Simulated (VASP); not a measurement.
# Cs2LiYF6 (Fm-3m) in VASP: single point with r2SCAN

Aim: the single point of Cs2LiYF6 with r2SCAN.

Program: VASP 6.6.1. These are calculated values, not measurements. Logs are shortened: lines on timing, memory, paths and dates and some standing lists are left out, and cuts for length are marked.

## Step 1: The cell of the first run

It takes space group Fm-3m (No. 225, cubic). The conventional cell has a = 9.280 Å, b = 9.280 Å, c = 9.280 Å, α = 90.00°, β = 90.00°, γ = 90.00°. Within 3.1 Å of Y (site symmetry m-3m) lie 6 F at 2.32 Å. Within 3.1 Å of F (site symmetry 4mm) lie 1 Li at 2.32 Å and 1 Y at 2.32 Å. Li (site symmetry m-3m) has 6 F at 2.32 Å within 3.1 Å. Cs (site symmetry -43m) has 12 F at 3.28 Å and 4 Y at 4.02 Å and 4 Li at 4.02 Å within 4.3 Å.

## Step 2: Single point, r2SCAN

Input file POSCAR:

```
Cs2LiYF6
1.0
    0.0000000000      4.6400470000      4.6400470000
    4.6400470000      0.0000000000      4.6400470000
    4.6400470000      4.6400470000      0.0000000000
Y F Li Cs
1 6 1 2
Direct
    0.0000000000      0.0000000000      0.0000000000
    0.7495400000      0.2504600000      0.2504600000
    0.2504600000      0.7495400000      0.2504600000
    0.2504600000      0.7495400000      0.7495400000
    0.7495400000      0.2504600000      0.7495400000
    0.2504600000      0.2504600000      0.7495400000
    0.7495400000      0.7495400000      0.2504600000
    0.5000000000      0.5000000000      0.5000000000
    0.2500000000      0.2500000000      0.2500000000
    0.7500000000      0.7500000000      0.7500000000
```

Input file INCAR.step1:

```
ALGO = Normal ; EDIFF = 1E-4
ENCUT = 520 ; GGA = PE
ISMEAR = -1 ; LASPH = True
LCHARG = False ; LREAL = False
LWAVE = True ; NBANDS = 48
NELM = 80 ; PREC = Accurate
SIGMA = 0.1
```

Input file INCAR.step2:

```
ALGO = Normal ; EDIFF = 1E-6
ENCUT = 520 ; ISIF = 2
ISMEAR = -1 ; ISTART = 1
LASPH = True ; LCHARG = True
LELF = True ; LMIXTAU = True
LREAL = False ; LVHAR = True
LWAVE = False ; METAGGA = R2SCAN
NBANDS = 48 ; NELM = 80
PREC = Accurate ; SIGMA = 0.1
```

Input file KPOINTS:

```
k-points
0
Gamma
  5 5 5
```

Potentials or basis: VASP PAW PBE potentials, release 64 (Y_sv, F, Li_sv, Cs_sv).

The run is started by

```bash
cat potpaw_PBE.64/Y_sv/POTCAR potpaw_PBE.64/F/POTCAR potpaw_PBE.64/Li_sv/POTCAR potpaw_PBE.64/Cs_sv/POTCAR > POTCAR
cp INCAR.step1 INCAR
mpirun -np 1 vasp_std > vasp.out
cp INCAR.step2 INCAR
mpirun -np 1 vasp_std > vasp.out
```

OUTCAR:

```text
EDIFF = 1E-6
   ENCUT = 520
   ISIF = 2
   ISMEAR = -1
   ISTART = 1
   LASPH = True
   LREAL = False
   METAGGA = R2SCAN
   NELM = 80
   PREC = Accurate

 ion  position               nearest neighbor table
   1  0.000  0.000  0.000-   2 2.32   3 2.32   4 2.32   5 2.32   6 2.32   7 2.32
   2  0.750  0.250  0.250-   1 2.32
   3  0.250  0.750  0.250-   1 2.32
   4  0.250  0.750  0.750-   1 2.32
   5  0.750  0.250  0.750-   1 2.32
   6  0.250  0.250  0.750-   1 2.32
   7  0.750  0.750  0.250-   1 2.32
   8  0.500  0.500  0.500-
   9  0.250  0.250  0.250-
  10  0.750  0.750  0.750-

  LATTYP: Found a face centered cubic cell.
 ALAT       =     9.2800940000

  Lattice vectors:

 A1 = (   0.0000000000,   4.6400470000,   4.6400470000)
 A2 = (   4.6400470000,   0.0000000000,   4.6400470000)
 A3 = (   4.6400470000,   4.6400470000,   0.0000000000)

Analysis of symmetry for initial positions (statically):
=====================================================================
 Subroutine PRICEL returns:
 Original cell was already a primitive cell.

 Routine SETGRP: Setting up the symmetry group for a
 face centered cubic supercell.

 Subroutine GETGRP returns: Found 48 space group operations
 (whereof 48 operations were pure point group operations)
 out of a pool of 48 trial point group operations.

The static configuration has the point symmetry O_h .

Analysis of symmetry for dynamics (positions and initial velocities):
=====================================================================
 Subroutine PRICEL returns:
 Original cell was already a primitive cell.

 Routine SETGRP: Setting up the symmetry group for a
 face centered cubic supercell.

 Subroutine GETGRP returns: Found 48 space group operations
 (whereof 48 operations were pure point group operations)
 out of a pool of 48 trial point group operations.

The dynamic configuration has the point symmetry O_h .

 Subroutine INISYM returns: Found 48 space group operations
 (whereof 48 operations are pure point group operations),
 and found     1 'primitive' translations

----------------------------------------------------------------------------------------

                                     Primitive cell

  volume of cell :     199.8008

  direct lattice vectors                    reciprocal lattice vectors
     0.000000000  4.640047000  4.640047000    -0.107757529  0.107757529  0.107757529
     4.640047000  0.000000000  4.640047000     0.107757529 -0.107757529  0.107757529
     4.640047000  4.640047000  0.000000000     0.107757529  0.107757529 -0.107757529

  length of vectors
     6.562017397  6.562017397  6.562017397     0.186641515  0.186641515  0.186641515

  position of ions in fractional coordinates (direct lattice)
     0.000000000  0.000000000  0.000000000
     0.749540000  0.250460000  0.250460000
     0.250460000  0.749540000  0.250460000
     0.250460000  0.749540000  0.749540000
     0.749540000  0.250460000  0.749540000
     0.250460000  0.250460000  0.749540000
     0.749540000  0.749540000  0.250460000
     0.500000000  0.500000000  0.500000000
     0.250000000  0.250000000  0.250000000
     0.750000000  0.750000000  0.750000000

  ion indices of the primitive-cell ions
   primitive index   ion index
                 1           1
                 2           2
                 3           3
                 4           4
                 5           5
                 6           6
                 7           7
                 8           8
                 9           9
                10          10

----------------------------------------------------------------------------------------

 KPOINTS: k-points

Automatic generation of k-mesh.
 Grid dimensions read from file:
 generate k-points for:    5    5    5

 Generating k-lattice:

  Cartesian coordinates                     Fractional coordinates (reciprocal lattice)
    -0.021551506  0.021551506  0.021551506     0.200000000  0.000000000  0.000000000
     0.021551506 -0.021551506  0.021551506     0.000000000  0.200000000  0.000000000
     0.021551506  0.021551506 -0.021551506     0.000000000  0.000000000  0.200000000

  Length of vectors
     0.037328303  0.037328303  0.037328303

  Shift w.r.t. Gamma in fractional coordinates (k-lattice)
     0.000000000  0.000000000  0.000000000

 Subroutine IBZKPT returns following result:
 ===========================================

 Found     10 irreducible k-points:

 Following reciprocal coordinates:
            Coordinates               Weight
  0.000000  0.000000  0.000000      1.000000
  0.200000  0.000000  0.000000      8.000000
  0.400000  0.000000  0.000000      8.000000
  0.200000  0.200000  0.000000      6.000000
  0.400000  0.200000  0.000000     24.000000
 -0.400000  0.200000  0.000000     24.000000
 -0.200000  0.200000  0.000000     12.000000
  0.400000  0.400000  0.000000      6.000000
 -0.400000  0.400000  0.000000     12.000000
 -0.400000  0.400000  0.200000     24.000000
   k-points           NKPTS =     10   k-points in BZ     NKDIM =     10   number of bands    NBANDS=     48
   number of dos      NEDOS =    301   number of ions     NIONS =     10
   total plane-waves  NPLWV = 125000
   dimension x,y,z NGX =    50 NGY =   50 NGZ =   50
   dimension x,y,z NGXF=   100 NGYF=  100 NGZF=  100
   ions per type =               1   6   1   2
   NGX,Y,Z   is equivalent  to a cutoff of  12.67, 12.67, 12.67 a.u.
   NGXF,Y,Z  is equivalent  to a cutoff of  25.33, 25.33, 25.33 a.u.
 SYSTEM =  unknown system
   PREC   = accura    normal or accurate (medium, high low for compatibility)
   ISTART =      1    job   : 0-new  1-cont  2-samecut
   ICHARG =      0    charge: 1-file 2-atom 10-const
   ISPIN  =      1    spin polarized calculation?
   LNONCOLLINEAR =      F non collinear calculations
   LSORBIT =      F    spin-orbit coupling
   LASPH  =      T    aspherical Exc in radial PAW
   ENCUT  =  520.0 eV  38.22 Ry    6.18 a.u.  12.20 12.20 12.20*2*pi/ulx,y,z
   NELM   =     80;   NELMIN=  2; NELMDL=  0     # of ELM steps
   EDIFF  = 0.1E-05   stopping-criterion for ELM
   LREAL  =      F    real-space projection
   EDIFFG = 0.1E-04   stopping-criterion for IOM
   NSW    =      0    number of steps for IOM
   IBRION =     -1    ionic relax: 0-MD 1-quasi-New 2-CG
   NFREE  =      0    steps in history (QN), initial steepest desc. (CG)
   ISIF   =      2    stress and relaxation
   ISYM   =      2    0-nonsym 1-usesym 2-fastsym
   POTIM  = 0.5000    time-step for ionic-motion
   TEBEG  =    0.0;   TEEND  =   0.0 temperature during run
   PSTRESS=    0.0 pullay stress
   NELECT =      74.0000    total number of electrons
   NUPDOWN=      -1.0000    fix difference up-down
   EMIN   =  10.00;   EMAX   =-10.00  energy-range for DOS
   EFERMI =   0.00;   METHOD = LEGACY
   ISMEAR =    -1;   SIGMA  =   0.10  broadening in eV -4-tet -1-fermi 0-gaus
   EFERMI_NEDOS =   21; number of points for ismear=-14 and -15
   IALGO  =     38    algorithm
   IMIX   =      4    mixing-type and parameters
     AMIX     =   0.40;   BMIX     =  1.00
     AMIX_MAG =   1.60;   BMIX_MAG =  1.00
  volume/ion in A,a.u.               =      19.98       134.83
  Fermi-wavevector in a.u.,A,eV,Ry     =   1.175672  2.221699 18.806052  1.382206
  Thomas-Fermi vector in A             =   2.312049
   LORBIT       =      0    0 simple, 1 ext, 2 COOP (PROOUT), +10 PAW based schemes
   METAGGA = R2SCAN    functional components
   LHFCALC =     F    Hartree Fock is set to
   AEXX    =    0.0000 exact exchange contribution
   IVDW    =     0    specifies the selected vdW correction
   LEPSILON=     F    determine dielectric tensor
   LRPA    =     F    only Hartree local field effects (RPA)
 non-spin polarized calculation
  energy-cutoff  :      520.00
  volume of cell :      199.80
 maximum number of plane-waves:      5400
 NGX is ok and might be reduce to    50
   NGX = 25   NGY = 25   NGZ = 25

 number of electron      74.0000040 magnetization

 Free energy of the ion-electron system (eV)
  ---------------------------------------------------
  ext. energy  EPLUGINS =         0.00000000
  ---------------------------------------------------
  free energy    TOTEN  =      -126.42354440 eV

  energy without entropy =     -126.42354440  energy(sigma->0) =     -126.42354440

 E-fermi :  -0.5132     XC(G=0):  -8.9562

 val. band max:       -2.9267436853   @ k =   0.0000   0.0000   0.0000
 cond. band min:       4.4608092851   @ k =   0.0000   0.0000   0.0000
 fundamental gap:      7.3875529704
 Fermi energy:        -0.5132104242

 k-point     1 :       0.0000    0.0000    0.0000
  band No.  band energies     occupation
      1     -45.9999      2.00000
      2     -43.5239      2.00000
      3     -23.8675      2.00000
      4     -23.8675      2.00000
      5     -23.8675      2.00000
      6     -23.2148      2.00000
[... 40 lines left out ...]
     47       7.8195      0.00000
     48       7.8195      0.00000

 k-point     2 :       0.2000    0.0000    0.0000
  band No.  band energies     occupation
      1     -45.9999      2.00000
      2     -43.5239      2.00000
      3     -23.8808      2.00000
      4     -23.8633      2.00000
      5     -23.8633      2.00000
      6     -23.1871      2.00000
[... 40 lines left out ...]
     47       7.8409      0.00000
     48       7.8409      0.00000

 k-point     3 :       0.4000    0.0000    0.0000
  band No.  band energies     occupation
      1     -45.9999      2.00000
      2     -43.5239      2.00000
      3     -23.9002      2.00000
      4     -23.8561      2.00000
      5     -23.8561      2.00000
      6     -23.1424      2.00000
[... 40 lines left out ...]
     47       7.9664      0.00000
     48       7.9664      0.00000

 k-point     4 :       0.2000    0.2000    0.0000
  band No.  band energies     occupation
      1     -45.9999      2.00000
      2     -43.5239      2.00000
      3     -23.8721      2.00000
      4     -23.8687      2.00000
      5     -23.8687      2.00000
      6     -23.1780      2.00000
[... 40 lines left out ...]
     47       7.7491      0.00000
     48       7.9493      0.00000

 k-point     5 :       0.4000    0.2000    0.0000
  band No.  band energies     occupation
      1     -45.9999      2.00000
      2     -43.5239      2.00000
      3     -23.8881      2.00000
      4     -23.8645      2.00000
      5     -23.8620      2.00000
      6     -23.1416      2.00000
[... 40 lines left out ...]
     47       7.7948      0.00000
     48       8.1017      0.00000

 k-point     6 :      -0.4000    0.2000    0.0000
  band No.  band energies     occupation
      1     -45.9999      2.00000
      2     -43.5239      2.00000
      3     -23.8941      2.00000
      4     -23.8654      2.00000
      5     -23.8565      2.00000
      6     -23.1241      2.00000
[... 40 lines left out ...]
     47       7.7290      0.00000
     48       7.9359      0.00000

 k-point     7 :      -0.2000    0.2000    0.0000
  band No.  band energies     occupation
      1     -45.9999      2.00000
      2     -43.5239      2.00000
      3     -23.8862      2.00000
      4     -23.8703      2.00000
      5     -23.8558      2.00000
      6     -23.1532      2.00000
[... 40 lines left out ...]
     47       7.7872      0.00000
     48       8.0026      0.00000

 k-point     8 :       0.4000    0.4000    0.0000
  band No.  band energies     occupation
      1     -45.9999      2.00000
      2     -43.5239      2.00000
      3     -23.8781      2.00000
      4     -23.8701      2.00000
      5     -23.8701      2.00000
      6     -23.1476      2.00000
[... 40 lines left out ...]
     47       8.2330      0.00000
     48       8.2330      0.00000

 k-point     9 :      -0.4000    0.4000    0.0000
  band No.  band energies     occupation
      1     -45.9999      2.00000
      2     -43.5239      2.00000
      3     -23.8774      2.00000
      4     -23.8767      2.00000
      5     -23.8653      2.00000
      6     -23.1385      2.00000
[... 40 lines left out ...]
     47       8.2238      0.00000
     48       8.3233      0.00000

 k-point    10 :      -0.4000    0.4000    0.2000
  band No.  band energies     occupation
      1     -45.9999      2.00000
      2     -43.5239      2.00000
      3     -23.8823      2.00000
      4     -23.8728      2.00000
      5     -23.8632      2.00000
      6     -23.1240      2.00000
[... 40 lines left out ...]
     47       7.8356      0.00000
     48       8.1143      0.00000

------------------------ aborting loop because EDIFF is reached ----------------------------------------

  FORCE on cell =-STRESS in cart. coord.  units (eV):
  Direction    XX          YY          ZZ          XY          YZ          ZX
  --------------------------------------------------------------------------------------
  -------------------------------------------------------------------------------------
  Total       -9.3719373     -9.3719373     -9.3719373     -0.0000000     -0.0000000     -0.0000000
  in kB      -75.1523942    -75.1523942    -75.1523942     -0.0000000     -0.0000000     -0.0000000
  external PRESSURE =     -75.1523942 kB  Pullay stress =       0.0000000 kB

 VOLUME and BASIS-vectors are now :
 -----------------------------------------------------------------------------
  energy-cutoff  :      520.00
  volume of cell :      199.80
      direct lattice vectors                 reciprocal lattice vectors
     0.000000000  4.640047000  4.640047000    -0.107757529  0.107757529  0.107757529
     4.640047000  0.000000000  4.640047000     0.107757529 -0.107757529  0.107757529
     4.640047000  4.640047000  0.000000000     0.107757529  0.107757529 -0.107757529

 POSITION                                       TOTAL-FORCE (eV/Angst)
 -----------------------------------------------------------------------------------
      0.00000      0.00000      0.00000         0.000000      0.000000     -0.000000
      2.32429      4.64005      4.64005        -1.094965      0.000000     -0.000000
      4.64005      2.32429      4.64005         0.000000     -1.094965     -0.000000
      6.95580      4.64005      4.64005         1.094965      0.000000     -0.000000
      4.64005      6.95580      4.64005         0.000000      1.094965     -0.000000
      4.64005      4.64005      2.32429         0.000000      0.000000     -1.094965
      4.64005      4.64005      6.95580         0.000000      0.000000      1.094965
      4.64005      4.64005      4.64005         0.000000      0.000000     -0.000000
      2.32002      2.32002      2.32002         0.000000      0.000000     -0.000000
      6.96007      6.96007      6.96007         0.000000      0.000000      0.000000
 -----------------------------------------------------------------------------------
    total drift:                               -0.000000     -0.000000      0.000000

  FREE ENERGIE OF THE ION-ELECTRON SYSTEM (eV)
  ---------------------------------------------------
  free  energy   TOTEN  =      -126.4235444000 eV

  energy  without entropy=     -126.4235443997  energy(sigma->0) =     -126.42354440
```

Wall time 12 min (1 thread of AMD EPYC 7R43 (Zen 3), shared host); peak memory 0.4 GiB.

Results:

```
Free energy            : -126.4235 eV
Largest force          : 1.095 eV/Å
Band gap on the k mesh : 7.39 eV, direct
```

Forces on the atoms (eV/Å):
```
Y    0.000  0.000  0.000
F   -1.095  0.000  0.000
F    0.000 -1.095  0.000
F    1.095  0.000  0.000
F    0.000  1.095  0.000
F    0.000  0.000 -1.095
F    0.000  0.000  1.095
Li   0.000  0.000  0.000
Cs   0.000  0.000  0.000
Cs   0.000  0.000  0.000
```

Caveat: the cutoff is under 1.25 times the usual one of these potentials, so pressure, stress and relaxed cells hold a basis-set (Pulay) error; the PAW data sets were made with another functional, which shifts forces and pressure a little; spin-orbit coupling is left out, which moves the levels of the heavy elements.
